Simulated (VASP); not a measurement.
Method: PBE GGA, VASP's PBE PAW potentials (set 64) (plane waves; VASP 6.6.1).

The input files of a VASP run:

### KPOINTS
```
Automatic mesh
0
Gamma
16 16 16
0 0 0
```

File POSCAR:
```
Fe
1
   -1.4206770000     1.4008470000     1.4736410000
    1.4206770000    -1.4008470000     1.4736410000
    1.4206770000     1.4008470000    -1.4736410000
Fe
1
Direct
  0.0000000000   0.0000000000   0.0000000000
```

### INCAR
```
LCHARG  =  F
NELM  =  100
ISIF  =  2   # forces and stress, cell fixed
GGA  =  PE
LMAXMIX  =  4
ISPIN  =  2
LREAL  =  F
ALGO  =  Normal   # blocked Davidson
PREC  =  Low
LORBIT  =  10
EDIFF  =  1E-6
SYSTEM  =  Fe
MAGMOM  =  2.5
LASPH  =  T   # aspherical one-centre terms
ENCUT  =  400
LWAVE  =  F
SIGMA  =  0.1   # width (eV)
ISMEAR  =  1   # Methfessel-Paxton
```

POTCAR, in this order: Fe (PBE.64 set). Program: vasp_std.

What VASP printed:

File OUTCAR:
```
 ion  position               nearest neighbor table
   1  0.000  0.000  0.000-
  LATTYP: Found a body centered orthorhombic cell.
 ALAT       =     2.8016940000
 B/A-ratio  =     1.0141557215
 C/A-ratio  =     1.0519642759
 Subroutine PRICEL returns:
 Original cell was already a primitive cell.
 Subroutine GETGRP returns: Found  8 space group operations
The static configuration has the point symmetry D_2h.
The dynamic configuration has the point symmetry D_2h.
The overall configuration has the point symmetry D_2h.
 Subroutine INISYM returns: Found  8 space group operations
 Subroutine IBZKPT returns following result:
 Found    621 irreducible k-points:

 Following reciprocal coordinates:
            Coordinates               Weight
  0.000000  0.000000  0.000000      1.000000
  0.062500  0.000000 -0.000000      4.000000
  0.125000  0.000000 -0.000000      4.000000
  0.187500  0.000000 -0.000000      4.000000
  0.250000  0.000000 -0.000000      4.000000
  0.312500  0.000000 -0.000000      4.000000
  0.375000  0.000000 -0.000000      4.000000
...
```

### OSZICAR
```
       N       E                     dE             d eps       ncg     rms          rms(c)
DAV:   1     0.116897627757E+02    0.11690E+02   -0.35097E+03 23710   0.876E+02
DAV:   2    -0.900449948831E+01   -0.20694E+02   -0.19300E+02 22554   0.115E+02
DAV:   3    -0.923893877328E+01   -0.23444E+00   -0.23333E+00 25042   0.167E+01
DAV:   4    -0.924005038683E+01   -0.11116E-02   -0.11115E-02 24789   0.108E+00
DAV:   5    -0.924006111460E+01   -0.10728E-04   -0.10727E-04 24346   0.949E-02    0.110E+01
DAV:   6    -0.832044514090E+01    0.91962E+00   -0.13884E+01 23690   0.588E+01    0.585E+00
DAV:   7    -0.823795907853E+01    0.82486E-01   -0.97917E-01 23643   0.151E+01    0.332E+00
DAV:   8    -0.823473341473E+01    0.32257E-02   -0.11132E-02 27142   0.890E-01    0.148E+00
DAV:   9    -0.822805266933E+01    0.66807E-02   -0.13635E-02 28330   0.102E+00    0.425E-01
DAV:  10    -0.822863911525E+01   -0.58645E-03   -0.93043E-04 23579   0.374E-01    0.152E-01
DAV:  11    -0.822875904453E+01   -0.11993E-03   -0.79373E-04 26646   0.293E-01    0.434E-02
DAV:  12    -0.822877046226E+01   -0.11418E-04   -0.82820E-06 25701   0.435E-02    0.167E-02
DAV:  13    -0.822877471777E+01   -0.42555E-05   -0.57894E-06 17919   0.243E-02    0.125E-02
DAV:  14    -0.822877275221E+01    0.19656E-05   -0.14014E-06 11308   0.149E-02    0.216E-03
DAV:  15    -0.822877315430E+01   -0.40209E-06   -0.43727E-08 11230   0.297E-03
   1 F= -.82287732E+01 E0= -.82288014E+01  d E =0.848208E-04  mag=     2.2683
```

OUTCAR:
```
------------------------ aborting loop because EDIFF is reached ----------------------------------------
  FORCE on cell =-STRESS in cart. coord.  units (eV):
  Direction    XX          YY          ZZ          XY          YZ          ZX
  --------------------------------------------------------------------------------------
  Total       -0.4038754     -0.2308923     -0.6627882     -0.0000000      0.0000000      0.0000000
  in kB      -55.1594966    -31.5342409    -90.5206362     -0.0000000      0.0000000      0.0000000
  external PRESSURE =     -59.0714579 kB  Pullay stress =       0.0000000 kB
  volume of cell :       11.73
      direct lattice vectors                 reciprocal lattice vectors
    -1.420677000  1.400847000  1.473641000     0.000000000  0.356926916  0.339295663
     1.420677000 -1.400847000  1.473641000     0.351944883  0.000000000  0.339295663
     1.420677000  1.400847000 -1.473641000     0.351944883  0.356926916  0.000000000
 POSITION                                       TOTAL-FORCE (eV/Angst)
 -----------------------------------------------------------------------------------
      0.00000      0.00000      0.00000         0.000000     -0.000000      0.000000
 -----------------------------------------------------------------------------------
    total drift:                                0.000000     -0.000000     -0.000000
  FREE ENERGIE OF THE ION-ELECTRON SYSTEM (eV)
  ---------------------------------------------------
  free  energy   TOTEN  =        -8.2287731543 eV

  energy  without entropy=       -8.2288579751  energy(sigma->0) =       -8.22880143

 total charge

# of ion       s       p       d       tot
------------------------------------------
    1        0.474   0.513   6.216   7.203

 magnetization (x)

# of ion       s       p       d       tot
------------------------------------------
    1       -0.014  -0.054   2.338   2.270
```
(Selected blocks of OUTCAR.)

The crystal is ferromagnetic bcc Fe with its cell strained to body-centred orthorhombic (Immm). The cell was not relaxed at this level, so the stress is large and anisotropic; the force on the single atom is zero by symmetry. The run is one of a series of settings (PREC = Low against the base run), some of them coarse on purpose.
